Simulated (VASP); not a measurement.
Given:

```
CELL_PARAMETERS angstrom
     -1.58000     1.58000     1.58000
      1.58000    -1.58000     1.58000
      1.58000     1.58000    -1.58000
ATOMIC_POSITIONS crystal
  Mo 0.00000 0.00000 0.00000
```

Computed with PBE GGA, VASP's PBE PAW potentials (set 64) (plane waves; VASP). Settings: 480 eV cut-off, 16×16×16 Γ-centred mesh, first-order Methfessel-Paxton smearing of 0.10 eV, potentials Mo_sv.

Stress in GPa, positive for a compressed cell; the cube axes lie along x, y and z, and the ions stay on their sites.

```csv
strain,σxx,σyy,σzz
none,0.50,0.50,0.50
"εxx = -2.0 %, εzz = -2.0 %",14.58,7.21,14.58
εxx = +2.0 %,-8.56,-2.32,-2.32
"εxx = +1.0 %, εyy = +1.0 %, εzz = +1.0 %",-6.87,-6.87,-6.87
εzz = -1.5 %,2.84,2.84,8.30
```

Fit C11 and C12 to these rows, and predict the stress for εxx = +3.0 %, εyy = +3.0 %, εzz = +3.0 %.

Least squares on Δσ_i = −C11 ε_i − C12 (ε_j + ε_k) over all components shown gives C11 = 501 GPa and C12 = 156 GPa, and so σxx, σyy, σzz = -23.88, -23.88, -23.88 GPa. The run gave -18.73, -18.73, -18.73 GPa; the difference holds the non-linear terms and numerical noise.

Left out are shears, moved atoms, failed runs and, from the fit, strains over 2.5 %.

The compound is Mo in the bcc structure.
